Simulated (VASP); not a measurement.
Calculation: PBEsol GGA, VASP's PBE PAW potentials (set 64) (plane waves; VASP).

The input files of a VASP run:

POSCAR:
```
TaSi
1.0
 -1.6937749743   1.6937749743   5.8088193512
  1.6937749743  -1.6937749743   5.8088193512
  1.6937749743   1.6937749743  -5.8088193512
Ta Si
2 2
Cart
  0.0000000000  -0.0000000000   8.7173830843
 -0.0000000000   1.6937749743   0.0041540575
 -0.0000000000   0.0000000000   1.9243739671
  0.0000000000   1.6937749743   4.8287836427
```

KPOINTS:
```
k-points along high-symmetry lines
10
Line-mode
Reciprocal
  0.000000   0.000000   0.000000 ! GAMMA
  0.000000   0.000000   0.500000 ! X

  0.000000   0.000000   0.500000 ! X
  0.250000   0.250000   0.250000 ! P

  0.250000   0.250000   0.250000 ! P
  0.000000   0.500000   0.000000 ! N

  0.000000   0.500000   0.000000 ! N
  0.000000   0.000000   0.000000 ! GAMMA

  0.000000   0.000000   0.000000 ! GAMMA
  0.500000   0.500000  -0.500000 ! M

  0.500000   0.500000  -0.500000 ! M
  0.271812   0.728188  -0.271812 ! S

 -0.271812   0.271812   0.271812 ! S_0
  0.000000   0.000000   0.000000 ! GAMMA

  0.000000   0.000000   0.500000 ! X
 -0.043624   0.043624   0.500000 ! R

  0.500000   0.500000  -0.043624 ! G
  0.500000   0.500000  -0.500000 ! M
```

INCAR:
```
# general
SYSTEM  = TaSi
PREC    = Accurate
ENCUT   = 400
LREAL   = .False.   # projection in real space or not
LASPH   = .True.   # aspherical one-centre terms
ICHARG  = 11

# electronic loop
EDIFF   = 1E-7   # SCF stop (eV)
NELM    = 100   # most electronic steps
ALGO    = Normal
LMAXMIX = 6

# smearing
ISMEAR  = 0   # Gaussian
SIGMA   = 0.05   # width (eV)

# functional
GGA     = PS   # PBEsol

# output
LWAVE   = .False.
LCHARG  = .False.
LORBIT  = 11   # lm-projected
```

POTCAR, in this order: Ta_pv Si (PBE.64 set). Program: vasp_std. Read from the step before: CHGCAR.

The run wrote:

### OSZICAR
```
       N       E                     dE             d eps       ncg     rms          rms(c)
DAV:   1     0.178791896910E+03    0.17879E+03   -0.14322E+04  3492   0.125E+03
DAV:   2    -0.302716872496E+02   -0.20906E+03   -0.20418E+03  4162   0.342E+02
DAV:   3    -0.367813603630E+02   -0.65097E+01   -0.62673E+01  4398   0.533E+01
DAV:   4    -0.368986852436E+02   -0.11732E+00   -0.11671E+00  4329   0.663E+00
DAV:   5    -0.369005531447E+02   -0.18679E-02   -0.18665E-02  4241   0.825E-01
DAV:   6    -0.369005927759E+02   -0.39631E-04   -0.39622E-04  4416   0.118E-01
DAV:   7    -0.369005936051E+02   -0.82914E-06   -0.82916E-06  4275   0.170E-02
DAV:   8    -0.369005936214E+02   -0.16295E-07   -0.16601E-07  3704   0.277E-03
   1 F= -.36900594E+02 E0= -.36899644E+02  d E =-.189866E-02
```

File OUTCAR:
```
 val. band max:        6.4924969262   @ k =   0.0000   0.0000   0.2222

 cond. band min:       6.5073786599   @ k =   0.3986   0.6014  -0.3986



 k-point     1 :       0.0000    0.0000    0.0000
  band No.  band energies     occupation
      1     -27.4886      2.00000
      2     -27.2355      2.00000
      3     -27.2355      2.00000
      4     -27.2235      2.00000
      5     -27.2070      2.00000
      6     -27.2070      2.00000
      7      -4.2600      2.00000
      8      -0.9205      2.00000
      9       1.4379      2.00000
     10       4.4595      2.00000
     11       4.9330      2.00000
     12       5.5983      2.00000
     13       5.9860      2.00000
     14       5.9860      2.00000
     15       6.7248      0.00000
     16       6.7248      0.00000
     17       8.3555      0.00000
     18       9.2082      0.00000
     19       9.8072      0.00000

 k-point     2 :       0.0000    0.0000    0.0556
  band No.  band energies     occupation
      1     -27.4857      2.00000
      2     -27.2450      2.00000
      3     -27.2403      2.00000
      4     -27.2224      2.00000
      5     -27.2114      2.00000
      6     -27.2097      2.00000
      7      -4.1615      2.00000
      8      -0.8574      2.00000
      9       1.4632      2.00000
     10       4.4052      2.00000
     11       4.9248      2.00000
     12       5.5050      2.00000
     13       5.9353      2.00000
     14       6.0189      2.00000
     15       6.6223      0.00037
     16       6.6984      0.00000
     17       8.1972      0.00000
     18       8.9988      0.00000
     19       9.9737      0.00000

 k-point     3 :       0.0000    0.0000    0.1111
  band No.  band energies     occupation
      1     -27.4771      2.00000
      2     -27.2646      2.00000
      3     -27.2538      2.00000
      4     -27.2329      2.00000
      5     -27.2239      2.00000
      6     -27.2114      2.00000
      7      -3.8717      2.00000
      8      -0.6904      2.00000
...
```

This is a metal: band 15 is empty at Γ and filled at X, so it crosses the Fermi level. The "val. band max" and "cond. band min" lines only give the sampled levels next to the Fermi level, and their difference is no band gap.

The density is held fixed in this step, so its total energy and stress have no physical meaning. Unless said otherwise, spin-orbit coupling is left out, though it shifts the bands of the heavy elements here.

The structure was generated: TaSi was put into the NbAs type (I4_1md), which need not be its known phase. It was relaxed first.
